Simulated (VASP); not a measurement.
Output of a VASP run:

### OSZICAR
```
       N       E                     dE             d eps       ncg     rms          rms(c)
DAV:   1     0.731350612475E+03    0.73135E+03   -0.27767E+04  1224   0.159E+03
DAV:   2     0.811615204186E+02   -0.65019E+03   -0.63017E+03  1192   0.480E+02
DAV:   3    -0.307257788089E+02   -0.11189E+03   -0.10745E+03  1440   0.178E+02
DAV:   4    -0.365839941210E+02   -0.58582E+01   -0.58064E+01  1344   0.436E+01
DAV:   5    -0.368063143501E+02   -0.22232E+00   -0.22217E+00  1416   0.837E+00    0.117E+01
DAV:   6    -0.354274593078E+02    0.13789E+01   -0.32076E+00  1624   0.804E+00    0.795E+00
DAV:   7    -0.354389613137E+02   -0.11502E-01   -0.99826E-01  1432   0.331E+00    0.287E+00
DAV:   8    -0.354312124639E+02    0.77488E-02   -0.10524E-01  1544   0.195E+00    0.478E-01
DAV:   9    -0.354315768192E+02   -0.36436E-03   -0.14203E-02  1384   0.715E-01    0.161E-01
DAV:  10    -0.354317940378E+02   -0.21722E-03   -0.11834E-03  1440   0.157E-01    0.101E-01
DAV:  11    -0.354319274867E+02   -0.13345E-03   -0.31576E-04  1592   0.891E-02    0.291E-02
DAV:  12    -0.354319216007E+02    0.58860E-05   -0.63177E-05  1488   0.373E-02    0.114E-02
DAV:  13    -0.354319256040E+02   -0.40033E-05   -0.10885E-05  1072   0.179E-02    0.432E-03
DAV:  14    -0.354319257596E+02   -0.15562E-06   -0.12900E-06   880   0.784E-03
   1 F= -.35431926E+02 E0= -.35431926E+02  d E =-.338317E-50
```

**OUTCAR**
```
------------------------ aborting loop because EDIFF is reached ----------------------------------------
  FORCE on cell =-STRESS in cart. coord.  units (eV):
  Direction    XX          YY          ZZ          XY          YZ          ZX
  --------------------------------------------------------------------------------------
  Total        1.3933143      1.4663816      0.2703572      0.0000000      0.0000000      0.0000000
  in kB       10.9254857     11.4984323      2.1199690      0.0000000      0.0000000      0.0000000
  external PRESSURE =       8.1812957 kB  Pullay stress =       0.0000000 kB
  volume of cell :      204.32
      direct lattice vectors                 reciprocal lattice vectors
    11.392020000  0.000000000  0.000000000     0.087780745  0.000000000  0.000000000
     0.000000000  3.956860000  0.000000000     0.000000000  0.252725646  0.000000000
     0.000000000  0.000000000  4.532810000     0.000000000  0.000000000  0.220613703
  FREE ENERGIE OF THE ION-ELECTRON SYSTEM (eV)
  ---------------------------------------------------
  free  energy   TOTEN  =       -35.4319257596 eV

  energy  without entropy=      -35.4319257596  energy(sigma->0) =      -35.43192576
```
(Selected blocks of OUTCAR.)

File POSCAR:
```
SnS
1
   11.3920200000     0.0000000000     0.0000000000
    0.0000000000     3.9568600000     0.0000000000
    0.0000000000     0.0000000000     4.5328100000
Sn S
4 4
Direct
  0.6216300000   0.2500000000   0.3695400000
  0.3783700000   0.7500000000   0.6304600000
  0.8783700000   0.7500000000   0.8695400000
  0.1216300000   0.2500000000   0.1304600000
  0.3475000000   0.2500000000   0.0106000000
  0.6525000000   0.7500000000   0.9894000000
  0.1525000000   0.7500000000   0.5106000000
  0.8475000000   0.2500000000   0.4894000000
```

Question: Write an INCAR and KPOINTS that could have produced this output.

Answer: This is not unique; one that fits is the input of the run itself, PBE GGA, plane waves, VASP's PBE PAW potentials (set 64).

KPOINTS:
```
Automatic mesh
0
Gamma
2 4 3
0 0 0
```

INCAR:
```
# general
SYSTEM =SnS
PREC   =Accurate
ENCUT  =300   # plane-wave cut-off (eV)
LREAL  =F   # projection in real space or not
LASPH  =T   # aspherical one-centre terms

# electronic loop
EDIFF  =1E-6
NELM   =100   # most electronic steps
ALGO   =Normal   # blocked Davidson
LMAXMIX=4   # l cut-off of mixed one-centre charges

# smearing
ISMEAR =0
SIGMA  =0.01   # width (eV)

# functional
GGA    =PE   # PBE

# ions
ISIF   =2

# output
LWAVE  =F
LCHARG =F
```

POTCAR, in this order: Sn_d S (PBE.64 set). Program: vasp_std.

At this cut-off the stress carries a Pulay error, which pulls relaxed volumes low.

The structure comes from a computed database's SnS entry; how it stands against other phases isn't given here. The cell was not relaxed at this level. The k-mesh is coarse (spacing up to 0.46 per Å, 2π included), so the numbers may not be converged in it.
